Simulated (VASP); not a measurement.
Computed with PBE GGA, VASP's PBE PAW potentials (set 64) (plane waves; VASP).

Input for VASP

File POSCAR:
```
NaI
1
    0.0000000000     3.2308277450     3.2308277450
    3.2308277450     0.0000000000     3.2308277450
    3.2308277450     3.2308277450     0.0000000000
Na I
1 1
Direct
  0.0000000000   0.0000000000   0.0000000000
  0.5000000000   0.5000000000   0.5000000000
```

**INCAR**
```
SYSTEM = NaI
PREC = Accurate
ENCUT = 520
EDIFF = 1E-6
NELM = 100
ALGO = Normal
LREAL = .FALSE.
LASPH = .TRUE.
ISMEAR = 0
SIGMA = 0.05
GGA = PE
LMAXMIX = 4
LWAVE = .TRUE.
LCHARG = .FALSE.
```

KPOINTS:
```
Automatic
0
G
  6 6 6
```

POTCAR, in this order: Na_pv I (PBE.64 set). Program: vasp_std.

The resulting files:

OUTCAR:
```
 ion  position               nearest neighbor table
   1  0.000  0.000  0.000-
   2  0.500  0.500  0.500-
  LATTYP: Found a face centered cubic cell.
 ALAT       =     6.4616554900
 Subroutine PRICEL returns:
 Original cell was already a primitive cell.
 Subroutine GETGRP returns: Found 48 space group operations
The static configuration has the point symmetry O_h .
The dynamic configuration has the point symmetry O_h .
 Subroutine INISYM returns: Found 48 space group operations
 Subroutine IBZKPT returns following result:
 Found     16 irreducible k-points:

 Following reciprocal coordinates:
            Coordinates               Weight
  0.000000  0.000000  0.000000      1.000000
  0.166667  0.000000  0.000000      8.000000
  0.333333  0.000000  0.000000      8.000000
  0.500000  0.000000  0.000000      4.000000
  0.166667  0.166667  0.000000      6.000000
  0.333333  0.166667  0.000000     24.000000
  0.500000  0.166667  0.000000     24.000000
 -0.333333  0.166667  0.000000     24.000000
 -0.166667  0.166667  0.000000     12.000000
  0.333333  0.333333  0.000000      6.000000
  0.500000  0.333333  0.000000     24.000000
 -0.333333  0.333333  0.000000     12.000000
  0.500000  0.500000  0.000000      3.000000
  0.500000  0.333333  0.166667     24.000000
 -0.333333  0.333333  0.166667     24.000000
 -0.333333  0.500000  0.166667     12.000000
   k-points           NKPTS =     16   k-points in BZ     NKDIM =     16   number of bands    NBANDS=     11
   number of dos      NEDOS =    301   number of ions     NIONS =      2
   total plane-waves  NPLWV =  46656
   dimension x,y,z NGX =    36 NGY =   36 NGZ =   36
   dimension x,y,z NGXF=    72 NGYF=   72 NGZF=   72
   ions per type =               1   1
   PREC   = accura    normal or accurate (medium, high low for compatibility)
   ISTART =      0    job   : 0-new  1-cont  2-samecut
   ICHARG =      2    charge: 1-file 2-atom 10-const
   ISPIN  =      1    spin polarized calculation?
   LNONCOLLINEAR =      F non collinear calculations
   LSORBIT =      F    spin-orbit coupling
   INIWAV =      1    electr: 0-lowe 1-rand  2-diag
   ENCUT  =  520.0 eV  38.22 Ry    6.18 a.u.   8.50  8.50  8.50*2*pi/ulx,y,z
   NELM   =    100;   NELMIN=  2; NELMDL= -5     # of ELM steps
   EDIFF  = 0.1E-05   stopping-criterion for ELM
   LREAL  =      F    real-space projection
   NLSPLINE    = F    spline interpolate recip. space projectors
   LMAXMIX     =    4 max onsite mixed and CHGCAR
   VOSKOWN=      0    Vosko Wilk Nusair interpolation
   EDIFFG = 0.1E-04   stopping-criterion for IOM
   NSW    =      0    number of steps for IOM
   NBLOCK =      1;   KBLOCK =      1    inner block; outer block
   IBRION =     -1    ionic relax: 0-MD 1-quasi-New 2-CG
   NFREE  =      0    steps in history (QN), initial steepest desc. (CG)
   ISIF   =      2    stress and relaxation
   ISYM   =      2    0-nonsym 1-usesym 2-fastsym
   TEIN   =    0.0    initial temperature
   TEBEG  =    0.0;   TEEND  =   0.0 temperature during run
   SMASS  =  -3.00    Nose mass-parameter (am)
   PSTRESS=    0.0 pullay stress
   NELECT =      14.0000    total number of electrons
   EFERMI =   0.00;   METHOD = LEGACY
   ISMEAR =     0;   SIGMA  =   0.05  broadening in eV -4-tet -1-fermi 0-gaus
   IALGO  =     38    algorithm
   LDIAG  =      T    sub-space diagonalisation (order eigenvalues)
   IMIX   =      4    mixing-type and parameters
     AMIX     =   0.40;   BMIX     =  1.00
     AMIX_MAG =   1.60;   BMIX_MAG =  1.00
     AMIN     =   0.10
   GGA     = PE    functional components
   VOSKOWN =     0    Vosko Wilk Nusair interpolation
   LHFCALC =     F    Hartree Fock is set to
...
```

OSZICAR:
```
       N       E                     dE             d eps       ncg     rms          rms(c)
DAV:   1     0.745124256957E+02    0.74512E+02   -0.68297E+03   352   0.114E+03
DAV:   2     0.993060097275E+00   -0.73519E+02   -0.69019E+02   390   0.221E+02
DAV:   3    -0.527803630603E+01   -0.62711E+01   -0.62314E+01   446   0.658E+01
DAV:   4    -0.544702990304E+01   -0.16899E+00   -0.16891E+00   425   0.107E+01
DAV:   5    -0.545082649811E+01   -0.37966E-02   -0.37965E-02   423   0.178E+00    0.164E+00
DAV:   6    -0.539048277729E+01    0.60344E-01   -0.85102E-02   403   0.197E+00    0.113E+00
DAV:   7    -0.538183805178E+01    0.86447E-02   -0.72886E-02   403   0.167E+00    0.586E-01
DAV:   8    -0.538388816122E+01   -0.20501E-02   -0.51004E-03   364   0.699E-01    0.148E-01
DAV:   9    -0.538385497564E+01    0.33186E-04   -0.13694E-04   409   0.131E-01    0.422E-02
DAV:  10    -0.538386951415E+01   -0.14539E-04   -0.40812E-05   391   0.793E-02    0.654E-03
DAV:  11    -0.538386982276E+01   -0.30860E-06   -0.43748E-06   388   0.241E-02
   1 F= -.53838698E+01 E0= -.53838698E+01  d E =-.253877E-16
```

### OUTCAR
```
------------------------ aborting loop because EDIFF is reached ----------------------------------------
  FORCE on cell =-STRESS in cart. coord.  units (eV):
  Direction    XX          YY          ZZ          XY          YZ          ZX
  --------------------------------------------------------------------------------------
  Total        0.2247620      0.2247620      0.2247620      0.0000000     -0.0000000      0.0000000
  in kB        5.3390275      5.3390275      5.3390275      0.0000000     -0.0000000      0.0000000
  external PRESSURE =       5.3390275 kB  Pullay stress =       0.0000000 kB
  volume of cell :       67.45
      direct lattice vectors                 reciprocal lattice vectors
     0.000000000  3.230827745  3.230827745    -0.154759102  0.154759102  0.154759102
     3.230827745  0.000000000  3.230827745     0.154759102 -0.154759102  0.154759102
     3.230827745  3.230827745  0.000000000     0.154759102  0.154759102 -0.154759102
  FREE ENERGIE OF THE ION-ELECTRON SYSTEM (eV)
  ---------------------------------------------------
  free  energy   TOTEN  =        -5.3838698228 eV

  energy  without entropy=       -5.3838698228  energy(sigma->0) =       -5.38386982
```
(Selected blocks of OUTCAR.)

The compound is NaI in the rock salt structure. It was relaxed first.
